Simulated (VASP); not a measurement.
Calculation: PBEsol GGA, VASP's PBE PAW potentials (set 64) (plane waves; VASP).

The input files of a VASP run:

**KPOINTS**
```
Automatic mesh
0
Gamma
8 8 7
0 0 0
```

File POSCAR:
```
ZrSi
1
    1.8851240000    -4.9721080000     0.0000000000
    1.8851240000     4.9721080000     0.0000000000
    0.0000000000     0.0000000000     3.7557130000
Zr Si
2 2
Direct
  0.6375550000   0.3472910000   0.2549790000
  0.3601830000   0.6611640000   0.7540280000
  0.9234740000   0.0694160000   0.2395020000
  0.0787880000   0.9221290000   0.7514920000
```

### INCAR
```
# general
SYSTEM =ZrSi
PREC   =Accurate
ENCUT  =300
LREAL  =.FALSE.
LASPH  =.TRUE.

# electronic loop
EDIFF  =1E-6
NELM   =100
ALGO   =Normal
LMAXMIX=4

# smearing
ISMEAR =0
SIGMA  =0.272

# functional
GGA    =PS

# ions
ISIF   =2

# output
LWAVE  =.FALSE.
LCHARG =.FALSE.
```

POTCAR, in this order: Zr_sv Si (PBE.64 set). Program: vasp_std.

At this cut-off the stress carries a Pulay error, which pulls relaxed volumes low.

Q: Predict the energy per atom (σ→0), pressure, band gap (on the k-mesh).

A: 
The energy per atom (σ→0) is -8.417 eV/atom and the band gap (on the k-mesh) is none (metal, semimetal or under 0.01 eV). The pressure is -29.5 kbar.

**OSZICAR**
```
...
DAV:   8    -0.336902425933E+02    0.13998E-01   -0.60730E-02 11084   0.165E+00    0.759E-01
DAV:   9    -0.336891426625E+02    0.10999E-02   -0.63411E-03 14008   0.708E-01    0.177E-01
DAV:  10    -0.336890627083E+02    0.79954E-04   -0.80569E-04 14036   0.293E-01    0.102E-01
DAV:  11    -0.336890751236E+02   -0.12415E-04   -0.11848E-04 12744   0.114E-01    0.300E-02
DAV:  12    -0.336890740260E+02    0.10976E-05   -0.12421E-05 11704   0.239E-02    0.852E-03
DAV:  13    -0.336890728337E+02    0.11923E-05   -0.17846E-06  7168   0.128E-02    0.231E-03
DAV:  14    -0.336890729616E+02   -0.12795E-06   -0.38331E-07  6668   0.500E-03
   1 F= -.33689073E+02 E0= -.33668613E+02  d E =-.409191E-01
```

The structure comes from a computed database's ZrSi entry (Cmcm); how it stands against other phases isn't given here. The cell was not relaxed at this level, atoms are displaced from their ideal sites.
